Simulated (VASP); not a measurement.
# PW (Fm-3m) in VASP: single point with PBE

Aim: the single point of PW with PBE.

Everything below comes from runs of VASP 6.6.1. Logs are shortened: lines on timing, memory, paths and dates and some standing lists are left out, and cuts for length are marked.

### Step 1. The cell of the first run

The structure is cubic, space group Fm-3m (No. 225). Conventional cell: a = 5.165 Å, b = 5.165 Å, c = 5.165 Å, α = 90.00°, β = 90.00°, γ = 90.00°. W (site symmetry m-3m) has 6 P at 2.58 Å within 3.4 Å. Within 3.4 Å of P (site symmetry m-3m) lie 6 W at 2.58 Å.

### Step 2. Single point, PBE

Input file INCAR:

```
SYSTEM = PW
  ALGO = Normal
  EDIFF = 1E-6
  ENCUT = 500
  GGA = PE
  GGA_COMPAT = .FALSE.
  ISIF = 2
  ISMEAR = -1
  LASPH = .TRUE.
  LCHARG = .FALSE.
  LREAL = .FALSE.
  LWAVE = .FALSE.
  NBANDS = 16
  NELM = 120
  PREC = Accurate
  SIGMA = 0.1
```

Input file KPOINTS:

```
k-points
0
G
  11 11 11
  0 0 0
```

Input file POSCAR:

```
PW
1.0
    0.0000000000      2.5822860000      2.5822860000
    2.5822860000      0.0000000000      2.5822860000
    2.5822860000      2.5822860000      0.0000000000
W P
1 1
Direct
    0.5000000000      0.5000000000      0.5000000000
    0.0000000000      0.0000000000      0.0000000000
```

Potentials or basis: VASP PAW PBE potentials, release 64 (W_sv, P).

Run with:

```bash
$ cat potpaw_PBE.64/W_sv/POTCAR potpaw_PBE.64/P/POTCAR > POTCAR
$ mpirun -np 1 vasp_std > vasp.out
```

OUTCAR:

```text
SYSTEM = PW
   EDIFF = 1E-6
   ENCUT = 500
   GGA = PE
   ISIF = 2
   ISMEAR = -1
   LASPH = .TRUE.
   LREAL = .FALSE.
   NELM = 120
   PREC = Accurate

 ion  position               nearest neighbor table
   1  0.500  0.500  0.500-   2 2.58   2 2.58   2 2.58   2 2.58   2 2.58   2 2.58
   2  0.000  0.000  0.000-   1 2.58   1 2.58   1 2.58   1 2.58   1 2.58   1 2.58

  LATTYP: Found a face centered cubic cell.
 ALAT       =     5.1645720000

  Lattice vectors:

 A1 = (   0.0000000000,   2.5822860000,   2.5822860000)
 A2 = (   2.5822860000,   0.0000000000,   2.5822860000)
 A3 = (   2.5822860000,   2.5822860000,   0.0000000000)

Analysis of symmetry for initial positions (statically):
=====================================================================
 Subroutine PRICEL returns:
 Original cell was already a primitive cell.

 Routine SETGRP: Setting up the symmetry group for a
 face centered cubic supercell.

 Subroutine GETGRP returns: Found 48 space group operations
 (whereof 48 operations were pure point group operations)
 out of a pool of 48 trial point group operations.

The static configuration has the point symmetry O_h .

Analysis of symmetry for dynamics (positions and initial velocities):
=====================================================================
 Subroutine PRICEL returns:
 Original cell was already a primitive cell.

 Routine SETGRP: Setting up the symmetry group for a
 face centered cubic supercell.

 Subroutine GETGRP returns: Found 48 space group operations
 (whereof 48 operations were pure point group operations)
 out of a pool of 48 trial point group operations.

The dynamic configuration has the point symmetry O_h .

 Subroutine INISYM returns: Found 48 space group operations
 (whereof 48 operations are pure point group operations),
 and found     1 'primitive' translations

----------------------------------------------------------------------------------------

                                     Primitive cell

  volume of cell :      34.4384

  direct lattice vectors                    reciprocal lattice vectors
     0.000000000  2.582286000  2.582286000    -0.193626887  0.193626887  0.193626887
     2.582286000  0.000000000  2.582286000     0.193626887 -0.193626887  0.193626887
     2.582286000  2.582286000  0.000000000     0.193626887  0.193626887 -0.193626887

  length of vectors
     3.651903883  3.651903883  3.651903883     0.335371606  0.335371606  0.335371606

  position of ions in fractional coordinates (direct lattice)
     0.500000000  0.500000000  0.500000000
     0.000000000  0.000000000  0.000000000

  ion indices of the primitive-cell ions
   primitive index   ion index
                 1           1
                 2           2

----------------------------------------------------------------------------------------

 KPOINTS: k-points

Automatic generation of k-mesh.
 Grid dimensions read from file:
 generate k-points for:   11   11   11

 Generating k-lattice:

  Cartesian coordinates                     Fractional coordinates (reciprocal lattice)
    -0.017602444  0.017602444  0.017602444     0.090909091  0.000000000  0.000000000
     0.017602444 -0.017602444  0.017602444     0.000000000  0.090909091  0.000000000
     0.017602444  0.017602444 -0.017602444     0.000000000  0.000000000  0.090909091

  Length of vectors
     0.030488328  0.030488328  0.030488328

  Shift w.r.t. Gamma in fractional coordinates (k-lattice)
     0.000000000  0.000000000  0.000000000

 Subroutine IBZKPT returns following result:
 ===========================================

 Found     56 irreducible k-points:

 Following reciprocal coordinates:
            Coordinates               Weight
  0.000000  0.000000  0.000000      1.000000
  0.090909  0.000000  0.000000      8.000000
  0.181818  0.000000  0.000000      8.000000
  0.272727  0.000000  0.000000      8.000000
  0.363636  0.000000  0.000000      8.000000
  0.454545  0.000000  0.000000      8.000000
[... 16 lines left out ...]
 -0.272727  0.181818  0.000000     24.000000
 -0.181818  0.181818  0.000000     12.000000
 [... further k-points ...]
   k-points           NKPTS =     56   k-points in BZ     NKDIM =     56   number of bands    NBANDS=     16
   number of dos      NEDOS =    301   number of ions     NIONS =      2
   total plane-waves  NPLWV =  21952
   dimension x,y,z NGX =    28 NGY =   28 NGZ =   28
   dimension x,y,z NGXF=    56 NGYF=   56 NGZF=   56
   ions per type =               1   1
   NGX,Y,Z   is equivalent  to a cutoff of  12.75, 12.75, 12.75 a.u.
   NGXF,Y,Z  is equivalent  to a cutoff of  25.49, 25.49, 25.49 a.u.
 SYSTEM =  PW
   PREC   = accura    normal or accurate (medium, high low for compatibility)
   ISTART =      0    job   : 0-new  1-cont  2-samecut
   ICHARG =      2    charge: 1-file 2-atom 10-const
   ISPIN  =      1    spin polarized calculation?
   LNONCOLLINEAR =      F non collinear calculations
   LSORBIT =      F    spin-orbit coupling
   LASPH  =      T    aspherical Exc in radial PAW
   ENCUT  =  500.0 eV  36.75 Ry    6.06 a.u.   6.66  6.66  6.66*2*pi/ulx,y,z
   NELM   =    120;   NELMIN=  2; NELMDL= -5     # of ELM steps
   EDIFF  = 0.1E-05   stopping-criterion for ELM
   LREAL  =      F    real-space projection
   EDIFFG = 0.1E-04   stopping-criterion for IOM
   NSW    =      0    number of steps for IOM
   IBRION =     -1    ionic relax: 0-MD 1-quasi-New 2-CG
   NFREE  =      0    steps in history (QN), initial steepest desc. (CG)
   ISIF   =      2    stress and relaxation
   ISYM   =      2    0-nonsym 1-usesym 2-fastsym
   POTIM  = 0.5000    time-step for ionic-motion
   TEBEG  =    0.0;   TEEND  =   0.0 temperature during run
   PSTRESS=    0.0 pullay stress
   NELECT =      19.0000    total number of electrons
   NUPDOWN=      -1.0000    fix difference up-down
   EMIN   =  10.00;   EMAX   =-10.00  energy-range for DOS
   EFERMI =   0.00;   METHOD = LEGACY
   ISMEAR =    -1;   SIGMA  =   0.10  broadening in eV -4-tet -1-fermi 0-gaus
   EFERMI_NEDOS =   21; number of points for ismear=-14 and -15
   IALGO  =     38    algorithm
   IMIX   =      4    mixing-type and parameters
     AMIX     =   0.40;   BMIX     =  1.00
     AMIX_MAG =   1.60;   BMIX_MAG =  1.00
  volume/ion in A,a.u.               =      17.22       116.20
  Fermi-wavevector in a.u.,A,eV,Ry     =   1.342698  2.537331 24.529101  1.802838
  Thomas-Fermi vector in A             =   2.470831
   LORBIT       =      0    0 simple, 1 ext, 2 COOP (PROOUT), +10 PAW based schemes
   GGA     = PE    functional components
   LHFCALC =     F    Hartree Fock is set to
   AEXX    =    0.0000 exact exchange contribution
   IVDW    =     0    specifies the selected vdW correction
   LEPSILON=     F    determine dielectric tensor
   LRPA    =     F    only Hartree local field effects (RPA)
 non-spin polarized calculation
  energy-cutoff  :      500.00
  volume of cell :       34.44
 maximum number of plane-waves:       895
   NGX = 13   NGY = 13   NGZ = 13

 number of electron      19.0000002 magnetization

 Free energy of the ion-electron system (eV)
  ---------------------------------------------------
  ext. energy  EPLUGINS =         0.00000000
  ---------------------------------------------------
  free energy    TOTEN  =       -17.33167818 eV

  energy without entropy =      -17.25179394  energy(sigma->0) =      -17.29173606

 E-fermi :   9.3512     XC(G=0): -11.8469

 val. band max:        9.3492793025   @ k =  -0.0909   0.0909   0.0000
 cond. band min:       9.3641110086   @ k =  -0.3636   0.4545   0.1818
 fundamental gap:      0.0148317060
 Fermi energy:         9.3512094186

 k-point     1 :       0.0000    0.0000    0.0000
  band No.  band energies     occupation
      1     -65.4899      2.00000
      2     -29.6383      2.00000
      3     -29.6383      2.00000
      4     -29.6383      2.00000
      5      -4.2987      2.00000
      6       7.2818      2.00000
[... 8 lines left out ...]
     15      17.7215      0.00000
     16      21.9237      0.00000

 k-point     2 :       0.0909    0.0000    0.0000
  band No.  band energies     occupation
      1     -65.4896      2.00000
      2     -29.6461      2.00000
      3     -29.6393      2.00000
      4     -29.6393      2.00000
      5      -4.1588      2.00000
      6       6.7052      2.00000
[... 8 lines left out ...]
     15      17.9330      0.00000
     16      21.0637      0.00000

 k-point     3 :       0.1818    0.0000    0.0000
  band No.  band energies     occupation
      1     -65.4889      2.00000
      2     -29.6668      2.00000
      3     -29.6420      2.00000
      4     -29.6420      2.00000
      5      -3.7511      2.00000
      6       5.4337      2.00000
[... 8 lines left out ...]
     15      17.8766      0.00000
     16      20.1003      0.00000

 k-point     4 :       0.2727    0.0000    0.0000
  band No.  band energies     occupation
      1     -65.4881      2.00000
      2     -29.6937      2.00000
      3     -29.6456      2.00000
      4     -29.6456      2.00000
      5      -3.1157      2.00000
      6       4.0004      2.00000
[... 8 lines left out ...]
     15      18.2358      0.00000
     16      18.4511      0.00000
[... 324 lines left out ...]
 k-point    22 :      -0.3636    0.1818    0.0000
  band No.  band energies     occupation
      1     -65.4866      2.00000
      2     -29.7202      2.00000
      3     -29.6712      2.00000
      4     -29.6533      2.00000
      5      -1.8206      2.00000
      6       2.3267      2.00000
[... 8 lines left out ...]
     15      17.2188      0.00000
     16      17.5237      0.00000

 k-point    23 :      -0.2727    0.1818    0.0000
  band No.  band energies     occupation
      1     -65.4871      2.00000
      2     -29.7071      2.00000
      3     -29.6685      2.00000
      4     -29.6487      2.00000
      5      -2.3527      2.00000
      6       2.9862      2.00000
[... 8 lines left out ...]
     15      17.1013      0.00000
     16      17.2234      0.00000

 k-point    24 :      -0.1818    0.1818    0.0000
  band No.  band energies     occupation
      1     -65.4878      2.00000
      2     -29.6910      2.00000
      3     -29.6604      2.00000
      4     -29.6445      2.00000
      5      -2.9621      2.00000
      6       3.8646      2.00000
[... 8 lines left out ...]
     15      17.5297      0.00000
     16      18.5845      0.00000

 [... further k-points ...]

------------------------ aborting loop because EDIFF is reached ----------------------------------------

  FORCE on cell =-STRESS in cart. coord.  units (eV):
  Direction    XX          YY          ZZ          XY          YZ          ZX
  --------------------------------------------------------------------------------------
  -------------------------------------------------------------------------------------
  Total       -3.9809928     -3.9809928     -3.9809928      0.0000000     -0.0000000      0.0000000
  in kB     -185.2076671   -185.2076671   -185.2076671      0.0000000     -0.0000000      0.0000000
  external PRESSURE =    -185.2076671 kB  Pullay stress =       0.0000000 kB

 VOLUME and BASIS-vectors are now :
 -----------------------------------------------------------------------------
  energy-cutoff  :      500.00
  volume of cell :       34.44
      direct lattice vectors                 reciprocal lattice vectors
     0.000000000  2.582286000  2.582286000    -0.193626887  0.193626887  0.193626887
     2.582286000  0.000000000  2.582286000     0.193626887 -0.193626887  0.193626887
     2.582286000  2.582286000  0.000000000     0.193626887  0.193626887 -0.193626887

 POSITION                                       TOTAL-FORCE (eV/Angst)
 -----------------------------------------------------------------------------------
      2.58229      2.58229      2.58229         0.000000     -0.000000     -0.000000
      0.00000      0.00000      0.00000        -0.000000      0.000000      0.000000
 -----------------------------------------------------------------------------------
    total drift:                                0.000000      0.000000      0.000000

  FREE ENERGIE OF THE ION-ELECTRON SYSTEM (eV)
  ---------------------------------------------------
  free  energy   TOTEN  =       -17.3316781754 eV

  energy  without entropy=      -17.2517939435  energy(sigma->0) =      -17.29173606
```

Run time: 15 s. Hardware: 1 thread of Intel Xeon (Emerald Rapids), shared host; peak memory 0.17 GiB.

What came out:

| Item | Value |
| --- | --- |
| Free energy | -17.3317 eV |
| Pressure | -18.5 GPa |
| Band gap on the k mesh | zero (an odd number of electrons rules out a gap without spin polarisation) |

Levels at points of the mesh, in eV from the Fermi level:
```
           k point  band 8  band 9  band 10  band 11  band 12  band 13
(0.00, 0.00, 0.00)   -2.07   -1.65    -1.65    -0.62    -0.62    -0.62
```

Caveat: the cell stands under tension; spin-orbit coupling is left out, which moves the levels of the heavy elements; an odd number of electrons without spin polarisation forces a metal; a magnetic or distorted state may lie lower.
